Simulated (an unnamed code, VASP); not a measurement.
# W2CF2 (W2CF2 MXene monolayer): VASP beside the unnamed code

One calculation is typed for both programs; each brings its own data sets. How far apart do they land? The cell is taken from a series of runs on this material, whose earlier steps may have relaxed, scaled, displaced or heated it; both programs get it as it stands.

Main program and level: unnamed code; plane waves, with VASP 6.6.1 beside it; PBE with D3(BJ) and PBE, spin-orbit coupling.

### 1. Starting point

The cell holds 5 atoms: 2 F, 2 W and 1 C. Cell: a = 3.290 Å, b = 3.290 Å, c = 22.564 Å, α = 90.0°, β = 90.0°, γ = 120.0°. Vacuum lies along c.

Structure file:

```xyz
5
Lattice="3.2899 0.0000 0.0000 -1.6450 2.8492 0.0000 0.0000 0.0000 22.5638" Properties=species:S:1:pos:R:3
F     0.0000    1.8994    9.0000
F     1.6450    0.9497   13.5638
W     1.6450    0.9497   10.3552
W     0.0000    1.8994   12.2086
C     0.0000    0.0000   11.2819
```

### 2. VASP: single point, PBE with D3(BJ)

A single point takes one fixed geometry, so differences don't come from the geometry; what else differs is listed under the comparison.

Lines of VASP's logs that name or quote its potential files are left out.

File INCAR:

```
SYSTEM = W2CF2
PREC = Accurate
ENCUT = 520
EDIFF = 1E-06
NELM = 120
ISMEAR = -1
SIGMA = 0.05
LREAL = .FALSE.
ALGO = Normal
GGA = PE
IVDW = 12
NBANDS = 21
LASPH = .TRUE.
LORBIT = 11
LWAVE = .FALSE.
LCHARG = .FALSE.
ISIF = 2
LDIPOL = .TRUE.
IDIPOL = 3
DIPOL = 0.5 0.5 0.5
LVHAR = .TRUE.
GGA_COMPAT = .FALSE.
NELMDL = -8
KPAR = 2
```

File POSCAR:

```
W2CF2
1.0
    3.2899303323      0.0000000000      0.0000000000
   -1.6449651662      2.8491632445      0.0000000000
    0.0000000000      0.0000000000     22.5637938900
F W C
2 2 1
Direct
    0.3333333333      0.6666666667      0.3988690928
    0.6666666667      0.3333333333      0.6011309072
    0.6666666667      0.3333333333      0.4589295132
    0.3333333333      0.6666666667      0.5410704868
    0.0000000000      0.0000000000      0.5000000000
```

File KPOINTS:

```
Automatic mesh
0
Gamma
18 18 1
0 0 0
```

PAW data sets: F, W and C (PBE family, release 64).

Started as:

```console
mpirun -np 2 vasp_std
```

Numbers of over 12 decimals in the logs are rounded to 6 here.

Output:

```text
[banner, memory and clock lines left out]
running    2 mpi-ranks, on    1 nodes
 distrk:  each k-point on    1 cores,    2 groups
 distr:  one band on    1 cores,    1 groups

 POSCAR found type information on POSCAR F W C
 POSCAR found :  3 types and       5 ions
 LDA part: xc-table for (Slater+PW92), standard interpolation
 POSCAR, INCAR and KPOINTS ok, starting setup
 FFT: planning ... GRIDC
 FFT: planning ... GRID_SOFT
 FFT: planning ... GRID
 WAVECAR not read
 entering main loop
       N       E                     dE             d eps       ncg     rms          rms(c)
DAV:   1     0.262706457460E+03    0.26271E+03   -0.12426E+04  1562   0.114E+03
DAV:   2    -0.163448903814E+02   -0.27905E+03   -0.26669E+03  2335   0.284E+02
DAV:   3    -0.483741467165E+02   -0.32029E+02   -0.31314E+02  1910   0.109E+02
DAV:   4    -0.492951789315E+02   -0.92103E+00   -0.91151E+00  2298   0.194E+01
DAV:   5    -0.493096129943E+02   -0.14434E-01   -0.14407E-01  2063   0.209E+00
DAV:   6    -0.493100984921E+02   -0.48550E-03   -0.48539E-03  2327   0.330E-01
DAV:   7    -0.493101140684E+02   -0.15576E-04   -0.15575E-04  2071   0.506E-02
DAV:   8    -0.493101147904E+02   -0.72203E-06   -0.72207E-06  2119   0.103E-02    0.409E+01
DAV:   9    -0.429832382256E+02    0.63269E+01   -0.30257E+01  2078   0.303E+01    0.150E+01
DAV:  10    -0.428498237166E+02    0.13341E+00   -0.20475E+00  2096   0.118E+01    0.708E+00
DAV:  11    -0.427966462419E+02    0.53177E-01   -0.29183E-01  2023   0.428E+00    0.444E-01
DAV:  12    -0.427959857748E+02    0.66047E-03   -0.18897E-02  1892   0.110E+00    0.285E-01
DAV:  13    -0.427956827148E+02    0.30306E-03   -0.87718E-03  2015   0.690E-01    0.162E-01
DAV:  14    -0.427952412095E+02    0.44151E-03   -0.20090E-03  1915   0.385E-01    0.444E-02
DAV:  15    -0.427951581826E+02    0.83027E-04   -0.81975E-04  1939   0.163E-01    0.306E-02
DAV:  16    -0.427951471311E+02    0.11052E-04   -0.10344E-04  2188   0.664E-02    0.169E-02
DAV:  17    -0.427953152163E+02   -0.16809E-03   -0.59218E-05  1852   0.610E-02    0.199E-02
DAV:  18    -0.427955291307E+02   -0.21391E-03   -0.19654E-05  2031   0.233E-02    0.116E-02
DAV:  19    -0.427956061581E+02   -0.77027E-04   -0.56404E-06  1992   0.129E-02    0.416E-03
DAV:  20    -0.427956589192E+02   -0.52761E-04   -0.24647E-06  1523   0.916E-03    0.342E-03
DAV:  21    -0.427956845657E+02   -0.25646E-04   -0.70702E-07  1442   0.427E-03    0.153E-03
DAV:  22    -0.427956878004E+02   -0.32347E-05   -0.17908E-07  1211   0.315E-03    0.547E-04
DAV:  23    -0.427956909127E+02   -0.31123E-05   -0.17379E-07  1207   0.264E-03    0.109E-03
DAV:  24    -0.427956912103E+02   -0.29758E-06   -0.28605E-08  1107   0.118E-03
   1 F= -.43782258E+02 E0= -.43778919E+02  d E =-.667904E-02
```

OUTCAR, selected parts (step 2):

```text
ion  position               nearest neighbor table
   1  0.333  0.667  0.399-   3 2.33   3 2.33   3 2.33
   2  0.667  0.333  0.601-   4 2.33   4 2.33   4 2.33
   3  0.667  0.333  0.459-   5 2.11   5 2.11   5 2.11   1 2.33   1 2.33   1 2.33   4 2.65   4 2.65
                             4 2.65
   4  0.333  0.667  0.541-   5 2.11   5 2.11   5 2.11   2 2.33   2 2.33   2 2.33   3 2.65   3 2.65
                             3 2.65
   5  0.000  0.000  0.500-   3 2.11   4 2.11   3 2.11   4 2.11   3 2.11   4 2.11

  LATTYP: Found a hexagonal cell.
 ALAT       =     3.2899303323
 C/A-ratio  =     6.8584412468

 Subroutine GETGRP returns: Found 12 space group operations
 (whereof 12 operations were pure point group operations)

The static configuration has the point symmetry D_3d.

 Found     37 irreducible k-points:

   k-points           NKPTS =     37   k-points in BZ     NKDIM =     37   number of bands    NBANDS=     21

   dimension x,y,z NGX =    24 NGY =   24 NGZ =  168
   dimension x,y,z NGXF=    48 NGYF=   48 NGZF=  336

   ENCUT  =  520.0 eV  38.22 Ry    6.18 a.u.   6.12  6.12 41.95*2*pi/ulx,y,z

   NELECT =      30.0000    total number of electrons

 k-points in reciprocal lattice and weights: Automatic mesh
   0.00000000  0.00000000  0.00000000       0.003
   0.05555556  0.00000000  0.00000000       0.019
   0.11111111  0.00000000  0.00000000       0.019
   0.16666667 -0.00000000  0.00000000       0.019
   0.22222222  0.00000000  0.00000000       0.019
   0.27777778 -0.00000000  0.00000000       0.019
   0.33333333  0.00000000  0.00000000       0.019
   0.38888889  0.00000000  0.00000000       0.019
   0.44444444  0.00000000  0.00000000       0.019
[...]
0.33333333  0.27777778  0.00000000       0.037
   0.33333333  0.33333333  0.00000000       0.006

 dipolmoment           0.000000      0.000000     -0.000000 electrons x Angstroem

 average (electrostatic) potential at core
       1 -83.0826       2 -83.0826       3 -48.1668       4 -48.1668       5 -57.1882

 E-fermi :  -1.3005

 k-point     1 :       0.0000    0.0000    0.0000
  band No.  band energies     occupation
    ...
     12      -6.6423      2.00000
     13      -4.7054      2.00000
     14      -4.7054      2.00000
     15      -1.7831      1.99987
     16      -1.4193      1.82990
     17      -0.3937      0.00000
     18      -0.3937      0.00000
     19       0.5362      0.00000
     20       0.5362      0.00000
     21       1.1955      0.00000

 k-point     2 :       0.0556    0.0000    0.0000
  band No.  band energies     occupation
    ...
     12      -6.6304      2.00000
     13      -4.7303      2.00000
     14      -4.6371      2.00000
     15      -1.7559      1.99978
     16      -1.2840      0.83555
     17      -0.4857      0.00000
     18      -0.3941      0.00000
     19       0.2814      0.00000
     20       0.5792      0.00000
     21       1.5021      0.00000

 k-point     3 :       0.1111    0.0000    0.0000
  band No.  band energies     occupation
    ...
     11      -6.9921      2.00000
     12      -6.6016      2.00000
     13      -4.8008      2.00000
     14      -4.4460      2.00000
     15      -1.7288      1.99962
     16      -0.9789      0.00321
     17      -0.6122      0.00000
     18      -0.3886      0.00000
     19      -0.0331      0.00000
     20       0.6952      0.00000
    ...

 Edisp (eV)   -0.98657

  Total      -0.30285    -0.30285    -0.53887     0.00000    -0.00000     0.00000
  in kB      -2.29419    -2.29419    -4.08208     0.00000    -0.00000     0.00000
  external pressure =       -2.89 kB  Pullay stress =        0.00 kB

  energy-cutoff  :      520.00
  volume of cell :      211.50
      direct lattice vectors                 reciprocal lattice vectors
     3.289930332  0.000000000  0.000000000     0.303957804  0.175490120  0.000000000
    -1.644965166  2.849163245  0.000000000     0.000000000  0.350980240  0.000000000
     0.000000000  0.000000000 22.563793890     0.000000000  0.000000000  0.044318788

 POSITION                                       TOTAL-FORCE (eV/Angst)
 -----------------------------------------------------------------------------------
     -0.00000      1.89944      9.00000        -0.000000     -0.000000      0.042781
      1.64497      0.94972     13.56379         0.000000      0.000000     -0.042781
      1.64497      0.94972     10.35519        -0.000000      0.000000      0.127176
     -0.00000      1.89944     12.20860        -0.000000     -0.000000     -0.127176
      0.00000      0.00000     11.28190        -0.000000      0.000000      0.000000
 -----------------------------------------------------------------------------------
    total drift:                                0.000000     -0.000000      0.000000

  FREE ENERGIE OF THE ION-ELECTRON SYSTEM (eV)
  ---------------------------------------------------
  free  energy   TOTEN  =       -43.7822584482 eV

  energy  without entropy=      -43.7755794109  energy(sigma->0) =      -43.77891893

 vacuum level on the upper side and lower side of the slab         3.104         3.104

 total charge
# of ion       s       p       d       tot
------------------------------------------
    1        1.740   4.315   0.000   6.055
    2        1.740   4.315   0.000   6.055
    3        0.557   0.601   4.373   5.531
    4        0.557   0.601   4.373   5.531
    5        0.859   1.649   0.000   2.508
--------------------------------------------------
tot          5.452  11.482   8.746  25.679

[... 3 further parts left out ...]
```

### 3. The unnamed code: single point, PBE with D3(BJ)

The unnamed code runs on its default PAW (the set named soft_2) files.

The same cell, functional, mesh and smearing now go to the unnamed code, which takes its cutoff from its data sets.

File input.yaml:

```yaml
crystal:
  lattice:
    - [3.2899303323, 0.0, 0.0]
    - [-1.6449651662, 2.8491632445, 0.0]
    - [0.0, 0.0, 22.56379389]
  atoms:
    - { symbol: F, position: [0.3333333333, 0.6666666667, 0.3988690928] }
    - { symbol: W, position: [0.6666666667, 0.3333333333, 0.4589295132] }
    - { symbol: C, position: [0.0, 0.0, 0.5] }
    - { symbol: W, position: [0.3333333333, 0.6666666667, 0.5410704868] }
    - { symbol: F, position: [0.6666666667, 0.3333333333, 0.6011309072] }
kpoints:
  mp_grid: { grid: [18, 18, 1] }
  band_path:
    path: [[0, 0, 0], [0.5, 0, 0], [0.33333333, 0.33333333, 0], [0, 0, 0]]
    npoints: 16
hamiltonian:
  xc: pbe
  dispersion: d3bj
scf:
  occupations: { method: fermi_dirac, width: 0.05 }
  convergence: { dr2_threshold: 1.0e-10 }
efield:
  axis: 3
  dipole_correction: true
  ramp_position: 0.97
  ramp_width: 0.06
  amplitude: 0
output:
  dos: { projected: true, e_range: [-6, 5] }
  bader: true
  write_potential: true
  write_density: true
  volumetric_format: npy
  elf: true
```

Started as:

```console
dft run input.yaml --threads 4 --pin off --max-ram 6144MiB --backend cpu --events-out ev --progress --plain --runs-dir out
```

Output:

```text
Engine: dft, aarch64-unknown-linux-gnu
Pseudopotentials: kind: paw
Pseudopotential: F, paw, valence charge 7, recommended cutoff 420 eV (normal), F.paw
Pseudopotential: W, paw, valence charge 14, recommended cutoff 420 eV (normal), W.paw
Pseudopotential: C, paw, valence charge 4, recommended cutoff 420 eV (normal), C.paw
Functional definition: PBE
  parameter kappa = 0.804
  parameter beta = 0.066725
  exchange = pbe_x(kappa = kappa, mu = beta*pi^2/3)
  correlation = pbe_c(beta = beta)
Crystal: 5 atoms, lattice volume = 211.503 Å³
Basis set: ecut = 420 eV, 4227 PW (Γ)
Bands: 28, of which v1, the nominal top of the filled ones, is band 23 counted from 1 (22 counted from 0)
Symmetry: 6 space group operations
k-points: 37 of 324 (time reversal used)
Non-local potential: F, projectors of the file, l = 0: 2, l = 1: 2, l = 2: 1
Non-local potential: W, projectors of the file, l = 0: 3, l = 1: 2, l = 2: 2, l = 3: 1
Non-local potential: C, projectors of the file, l = 0: 2, l = 1: 2, l = 2: 1
PAW form: soft (Blöchl's): semilocal exchange-correlation on the pseudo side does not see the compensation charge
PAW one-centre angular grid: F, 110 points (default); XC on 64 Gauss nodes
PAW one-centre angular grid: W, 590 points (default); XC on 64 Gauss nodes
PAW one-centre angular grid: C, 110 points (default); XC on 64 Gauss nodes
Initial density: superposition of atomic densities (neutral atoms: chi_scale 0, normalization atom), corrected by the library's trained network
Initial wavefunctions: pseudopotential atomic-orbital guess
Functional: x = pbe(κ = 0.804, μ = 0.219515), c = pbe(β = 0.066725)
SCF iter   1: F=—  HF=-22636.666408 eV  |F-HF|=—  |Δ(HF+E_count)|=         —  Δρ=1.05e-2  dr2=1.27e-1  ethr=1.77e-3  p=0.000 e·Å  D=3.17e-14 V/Å  ΔV_dip=-0.00 eV  dr2_dipole=4.31e-8  V_vac-E_F(+/−)=4.71/4.70 eV  ⟨swp⟩=8.1  Hψ=5749  notcnv=0
efield: sawtooth ramp at fractional position 0.9700 (set: `efield.ramp_position`, or a place that a band, a saddle search or an elastic batch's reference lends), width 0.0600; the density the first Hamiltonian is built on has a dipole p = 0.000 e·Å; the dipole correction subtracts the counter field D = 3.17e-14 V/Å, which shifts the + side's vacuum level by -0.00 eV against the − side's; the planar-averaged density in the ramp window peaks in size at 1.2e-5 e/Å³
preconditioner: auto → LDOS  [insulator: Δε(μ)=0.183 eV  Ē_g=10.401 eV  σ=0.050 eV  W_gap=0.51  n_scr=14 (ndim 8)  ℏωp=14.0 eV  f_vac=0.698  D(μ)=0.76/eV (n_scr^D=4)  ε∞_Penn≈2.8  β→1.0]
SCF iter   2: F=—  HF=-22636.650299 eV  |F-HF|=—  |Δ(HF+E_count)|=   1.61e-2  Δρ=4.46e-3  dr2=2.98e-2  ethr=2.75e-4  p=-0.000 e·Å  D=-4.35e-5 V/Å  ΔV_dip=0.00 eV  dr2_dipole=1.24e-6  V_vac-E_F(+/−)=4.34/4.34 eV  ⟨swp⟩=3.2  Hψ=2524  notcnv=0
SCF iter   3: F=—  HF=-22636.640209 eV  |F-HF|=—  |Δ(HF+E_count)|=   1.01e-2  Δρ=1.20e-3  dr2=2.86e-3  ethr=6.47e-5  p=0.000 e·Å  D=5.94e-5 V/Å  ΔV_dip=-0.00 eV  dr2_dipole=5.64e-6  V_vac-E_F(+/−)=4.35/4.35 eV  ⟨swp⟩=3.1  Hψ=2343  notcnv=0
SCF iter   4: F=—  HF=-22636.639602 eV  |F-HF|=—  |Δ(HF+E_count)|=   6.07e-4  Δρ=4.63e-4  dr2=4.07e-4  ethr=6.21e-6  p=-0.000 e·Å  D=-1.01e-4 V/Å  ΔV_dip=0.00 eV  dr2_dipole=1.73e-5  V_vac-E_F(+/−)=4.35/4.34 eV  ⟨swp⟩=2.4  Hψ=1782  notcnv=0
SCF iter   5: F=—  HF=-22636.639563 eV  |F-HF|=—  |Δ(HF+E_count)|=   3.94e-5  Δρ=1.57e-4  dr2=2.43e-4  ethr=8.85e-7  p=0.000 e·Å  D=1.37e-4 V/Å  ΔV_dip=-0.00 eV  dr2_dipole=3.15e-5  V_vac-E_F(+/−)=4.34/4.35 eV  ⟨swp⟩=2.0  Hψ=1457  notcnv=0
SCF iter   6: F=—  HF=-22636.639559 eV  |F-HF|=—  |Δ(HF+E_count)|=   4.43e-6  Δρ=6.08e-5  dr2=8.82e-6  ethr=5.28e-7  p=-0.000 e·Å  D=-1.30e-5 V/Å  ΔV_dip=0.00 eV  dr2_dipole=1.89e-7  V_vac-E_F(+/−)=4.34/4.34 eV  ⟨swp⟩=1.0  Hψ=1037  notcnv=0
SCF iter   7: F=—  HF=-22636.639557 eV  |F-HF|=—  |Δ(HF+E_count)|=   1.26e-6  Δρ=1.77e-5  dr2=4.53e-7  ethr=1.92e-8  p=-0.000 e·Å  D=-2.00e-6 V/Å  ΔV_dip=0.00 eV  dr2_dipole=7.98e-10  V_vac-E_F(+/−)=4.34/4.34 eV  ⟨swp⟩=2.7  Hψ=1998  notcnv=0
SCF iter   8: F=—  HF=-22636.639449 eV  |F-HF|=—  |Δ(HF+E_count)|=   1.08e-4  Δρ=6.54e-6  dr2=6.89e-8  ethr=9.84e-10  p=-0.000 e·Å  D=-1.88e-7 V/Å  ΔV_dip=0.00 eV  dr2_dipole=4.31e-11  V_vac-E_F(+/−)=4.34/4.34 eV  ⟨swp⟩=2.4  Hψ=1744  notcnv=0
SCF iter   9: F=—  HF=-22636.639449 eV  |F-HF|=—  |Δ(HF+E_count)|=   2.57e-7  Δρ=1.20e-6  dr2=2.70e-9  ethr=1.50e-10  p=0.000 e·Å  D=1.97e-7 V/Å  ΔV_dip=-0.00 eV  dr2_dipole=3.02e-11  V_vac-E_F(+/−)=4.34/4.34 eV  ⟨swp⟩=2.5  Hψ=1841  notcnv=0
SCF iter  10: F=—  HF=-22636.639450 eV  |F-HF|=—  |Δ(HF+E_count)|=   9.06e-9  Δρ=4.18e-7  dr2=2.65e-10  ethr=5.88e-12  p=0.000 e·Å  D=1.31e-7 V/Å  ΔV_dip=-0.00 eV  dr2_dipole=8.23e-13  V_vac-E_F(+/−)=4.34/4.34 eV  ⟨swp⟩=2.9  Hψ=2035  notcnv=0
SCF iter  11: F=-22636.639450 eV  HF=-22636.639450 eV  |F-HF|=7.28e-12  |Δ(HF+E_count)|=  9.09e-11  Δρ=1.89e-7  dr2=5.17e-11  ethr=1.00e-12  p=-0.000 e·Å  D=-5.73e-8 V/Å  ΔV_dip=0.00 eV  dr2_dipole=7.32e-13  V_vac-E_F(+/−)=4.34/4.34 eV  ⟨swp⟩=4.5  Hψ=3126  notcnv=0
SCF 1 converged in 11 iterations: F = -22636.639450 eV  dr2 = 5.17e-11
  greatest PAW one-centre occupation: 0.999 electrons in one spin orbital (limit 2), on the W atom at site 1 (counted from 0), in its partial waves of l = 0
NSCF: frozen V_eff on 49 k-points
efield: sawtooth ramp at fractional position 0.9700 (kept from the solve that this one continues, or follows in the run), width 0.0600; the density the first Hamiltonian is built on has a dipole p = -0.000 e·Å; the dipole correction subtracts the counter field D = -5.73e-8 V/Å, which shifts the + side's vacuum level by +0.00 eV against the − side's; the planar-averaged density in the ramp window peaks in size at 2.5e-6 e/Å³
WARN: The output density's exchange-correlation potential varies sharply where the density is thin. Do not read a vacuum level from v_tot or v_xc, or from such a field of the output density. On a cell that repeats whose density bears no net charge and no dipole along the vacuum's axis use v_es (v_loc + v_h of the components); under efield.dipole_correction with no amplitude use v_es + v_field, which holds any externa [...]
SCF converged after 11 iterations
Free energy (F): -22636.639450 eV
Harris-Foulkes:  -22636.639450 eV  (|F-HF|=7.28e-12)
Internal energy: -22636.632520 eV  (E = F + TS)
E sigma→0 (E₀):  -22636.635985 eV
Entropy (-TS):   -0.006930 eV (-1.386 meV/atom)
Fermi energy:    1.307087 eV
Dipole field:    D = 0.000001 V/Å  (p = 0.000001 e·Å, saw-weighted, corrected)
Work function:   Φ+ = 4.3435 eV   Φ− = 4.3435 eV
Levels:          The Fermi level and band energies are counted from a zero that moves with the ramp; work functions are not
--- Per-component energies (eV) ---
  E_band       = -980.175381
  E_kinetic    = 1407.469567
  E_local      = -47867.929242  (includes V_loc(G=0)·N_el)
  E_nonlocal   = 177.791490
  E_hartree    = 23216.573381
  E_xc         = -741.127945
  E_vxc        = -741.188889  (∫ρ·V_xc dr)
  E_paw        = -17625.767275  (= ΣΔE_a)
  E_vpaw       = -389.469224  (= ΣTr[D̂ρ^β])
  E_aug_tail   = 0.003945  (compensation charges beyond the density's cutoff)
  E_efield     = 0.000000  (sawtooth field / dipole correction)
  E_vefield    = 0.000000  (∫n·V_field dr)
  E_ewald      = 18797.340230
  E_disp       = -0.986671  (pairwise vdW)
  E_smearing   = -0.006930  (= −TS)
  E_closure    = 0.000000  (closes the sum)
  Σ components = -22636.639450   (vs F -22636.639450, Δ=0.00e0)
--- Band table (eV; the first three rows and the last of 37) ---
  k-point 0: bands = [... 19 lower, -4.0833, -2.0906, -2.0906, 0.8227, 1.1668, 2.2323, 2.2323, 3.1502, ... 1 higher]
  k-point 1: bands = [... 19 lower, -4.0708, -2.1177, -2.0235, 0.8504, 1.3032, 2.1381, 2.2316, 2.8871, ... 1 higher]
  k-point 2: bands = [... 19 lower, -4.0401, -2.1922, -1.8348, 0.8784, 1.6159, 2.0029, 2.2368, 2.5700, ... 1 higher]
  k-point 36: bands = [... 19 lower, -3.6298, -0.9832, -0.7541, -0.7541, 2.4927, 2.4927, 3.6021, 4.1909, ... 1 higher]
--- Bader charges: 5 sites ---
  site symbol  charge [e]  shift [e]
     0      F     -0.7424     0.0007
     1      W      1.5010     0.0028
     2      C     -1.5172     0.0042
     3      W      1.5010     0.0028
     4      F     -0.7424     0.0007
  estimated error of the sums over rays = 6.7e-4 e
```

Run time: 25 s. Hardware: 4 threads of Arm Neoverse V2, shared host.

In the SCF lines HF is the Harris–Foulkes energy and dr2 the Hartree energy of the density residual, in eV; the loop may stop once dr2 is under the threshold and the program's other checks hold. Hψ counts applications of the Hamiltonian.

### 4. Side by side

Known differences besides the potentials themselves: the data sets hold 46 valence electrons in the unnamed code (on its default PAW (the set named soft_2) files) and 30 in VASP; the cutoff is 420 eV in the unnamed code and 520 eV in VASP. Total energies have different zeros and are not compared.

Compared:

```
                                   quantity  unnamed  VASP  difference
 work function, lower of the two faces (eV)    4.34  4.40       -0.06
work function, higher of the two faces (eV)    4.34  4.40       -0.06
```

Where the cell holds vacuum, a pressure given here is an average over it and none of the material.

[end of part 1 of 2]

[Lines on the potential files, build, host, timing and source positions are cut from VASP's logs without a mark.]

[Logs are printed without paths, hosts, clocks, repeated set-up lines and the standing remarks that a program may print on its own settings, such as how far it seeks lower states.]

[Hosts, paths, dates, database ids (printed as entryN), source tags and the programs' standing remarks are cut or masked in the printed files.]

[VASP runs that did not converge can be left out without a line of their own.]
